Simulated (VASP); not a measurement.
Calculation: PBE GGA, VASP's PBE PAW potentials (set 64) (plane waves; VASP).

Input for VASP

File KPOINTS:
```
Automatic mesh
0
G
 5 5 7
0 0 0
```

INCAR:
```
! general
SYSTEM   =  PbO2
PREC     =  Accurate
ENCUT    =  620
LREAL    =  .FALSE.
LASPH    =  .TRUE.

! electronic loop
EDIFF    =  1E-6
NELM     =  100
ALGO     =  Normal
LMAXMIX  =  4

! smearing
ISMEAR   =  0
SIGMA    =  0.05

! functional
GGA      =  PE

! ions
IBRION   =  2
NSW      =  40
ISIF     =  3
EDIFFG   =  -0.02

! output
LWAVE    =  .FALSE.
LCHARG   =  .FALSE.
```

### POSCAR
```
PbO2
1
    5.0712391872     0.0000000000     0.0000000000
    0.0000000000     5.0712391872     0.0000000000
    0.0000000000     0.0000000000     3.4494156150
Pb O
2 4
Direct
  0.0000000000   0.0000000000   0.0000000000
  0.5000000000   0.5000000000   0.5000000000
  0.3078886871   0.3078886871   1.0000000000
  0.8078886871   0.1921113129   0.5000000000
  0.1921113129   0.8078886871   0.5000000000
  0.6921113129   0.6921113129   0.0000000000
```

POTCAR, in this order: Pb_d O (PBE.64 set). Program: vasp_std.

The resulting files:

File OSZICAR:
```
       N       E                     dE             d eps       ncg     rms          rms(c)
DAV:   1     0.736236229018E+03    0.73624E+03   -0.29183E+04  1488   0.227E+03
DAV:   2     0.705364210902E+02   -0.66570E+03   -0.64268E+03  1621   0.594E+02
DAV:   3    -0.327650113103E+02   -0.10330E+03   -0.10004E+03  1899   0.244E+02
DAV:   4    -0.373482785109E+02   -0.45833E+01   -0.45676E+01  1840   0.551E+01
DAV:   5    -0.375134083900E+02   -0.16513E+00   -0.16507E+00  2006   0.998E+00    0.139E+01
DAV:   6    -0.319167357845E+02    0.55967E+01   -0.26271E+01  2324   0.557E+01    0.472E+00
DAV:   7    -0.319118211599E+02    0.49146E-02   -0.17541E+00  1826   0.110E+01    0.277E+00
DAV:   8    -0.319043562470E+02    0.74649E-02   -0.47956E-01  2342   0.644E+00    0.118E+00
DAV:   9    -0.318761302146E+02    0.28226E-01   -0.11926E-01  2394   0.414E+00    0.139E-01
DAV:  10    -0.318779221220E+02   -0.17919E-02   -0.10957E-02  1670   0.629E-01    0.113E-01
DAV:  11    -0.318778818774E+02    0.40245E-04   -0.33540E-04  2350   0.201E-01    0.470E-02
DAV:  12    -0.318778612247E+02    0.20653E-04   -0.86928E-05  2071   0.611E-02    0.108E-02
DAV:  13    -0.318778613532E+02   -0.12849E-06   -0.53344E-06  1923   0.202E-02
   1 F= -.31877861E+02 E0= -.31877768E+02  d E =-.318779E+02
```

OUTCAR:
```
------------------------ aborting loop because EDIFF is reached ----------------------------------------
  FORCE on cell =-STRESS in cart. coord.  units (eV):
  Direction    XX          YY          ZZ          XY          YZ          ZX
  --------------------------------------------------------------------------------------
  Total        0.1062568      0.1062568     -0.0302655      0.0000000      0.0000000      0.0000000
  in kB        1.9190822      1.9190822     -0.5466190      0.0000000      0.0000000      0.0000000
  external PRESSURE =       1.0971818 kB  Pullay stress =       0.0000000 kB
  volume of cell :       88.71
      direct lattice vectors                 reciprocal lattice vectors
     5.071239187  0.000000000  0.000000000     0.197190462  0.000000000  0.000000000
     0.000000000  5.071239187  0.000000000     0.000000000  0.197190462  0.000000000
     0.000000000  0.000000000  3.449415615     0.000000000  0.000000000  0.289904178
 POSITION                                       TOTAL-FORCE (eV/Angst)
 -----------------------------------------------------------------------------------
      0.00000      0.00000      0.00000         0.000000      0.000000      0.000000
      2.53562      2.53562      1.72471         0.000000      0.000000      0.000000
      1.56138      1.56138      0.00000         0.001854      0.001854      0.000000
      4.09700      0.97424      1.72471         0.001854     -0.001854     -0.000000
      0.97424      4.09700      1.72471        -0.001854      0.001854      0.000000
      3.50986      3.50986      0.00000        -0.001854     -0.001854     -0.000000
 -----------------------------------------------------------------------------------
    total drift:                               -0.000000     -0.000000     -0.000000
  FREE ENERGIE OF THE ION-ELECTRON SYSTEM (eV)
  ---------------------------------------------------
  free  energy   TOTEN  =       -31.8778613532 eV

  energy  without entropy=      -31.8776752687  energy(sigma->0) =      -31.87776831

 reached required accuracy - stopping structural energy minimisation
```
(Selected blocks of OUTCAR.)

File OUTCAR:
```
 val. band max:        3.7284338883   @ k =   0.0000   0.0000   0.1429

 cond. band min:       3.8469591916   @ k =   0.0000   0.0000   0.0000


 Fermi energy:         3.7880524324

 k-point     1 :       0.0000    0.0000    0.0000
  band No.  band energies     occupation
      1     -14.2353      2.00000
      2     -14.1965      2.00000
      3     -12.6331      2.00000
      4     -12.6331      2.00000
      5     -11.7568      2.00000
      6     -11.6049      2.00000
      7     -11.5715      2.00000
      8     -11.5715      2.00000
      9     -11.4260      2.00000
     10     -11.3380      2.00000
     11     -11.3066      2.00000
     12     -11.2706      2.00000
     13     -11.2706      2.00000
     14      -9.3418      2.00000
     15      -4.1732      2.00000
     16       0.5743      2.00000
     17       0.6246      2.00000
     18       0.6246      2.00000
     19       1.4526      2.00000
     20       1.8324      2.00000
     21       2.0494      2.00000
     22       3.0066      2.00000
     23       3.1148      2.00000
     24       3.1148      2.00000
     25       3.2062      2.00000
     26       3.2062      2.00000
     27       3.8470      0.09569
     28       7.6257      0.00000
     29       9.4889      0.00000
     30       9.4889      0.00000
     31      13.2943      0.00000

 k-point     2 :       0.2000    0.0000    0.0000
  band No.  band energies     occupation
      1     -14.1449      2.00000
      2     -14.1346      2.00000
      3     -12.9387      2.00000
      4     -12.8201      2.00000
      5     -11.5674      2.00000
      6     -11.5671      2.00000
      7     -11.5547      2.00000
      8     -11.4828      2.00000
      9     -11.4120      2.00000
     10     -11.3162      2.00000
     11     -11.2759      2.00000
     12     -11.2756      2.00000
     13     -11.2049      2.00000
     14      -9.4884      2.00000
     15      -3.9253      2.00000
     16      -0.5554      2.00000
     17       0.7035      2.00000
...
```

Unless said otherwise, spin-orbit coupling is left out, though it shifts the bands of the heavy elements here.

The compound is PbO2 in the rutile structure. It was relaxed first, which changed the volume by +6 %. The band edges are the highest filled and lowest empty levels on the 5 × 5 × 7 mesh only. Bands can meet or overlap between its points, so these edges don't show that PBE opens a gap here.
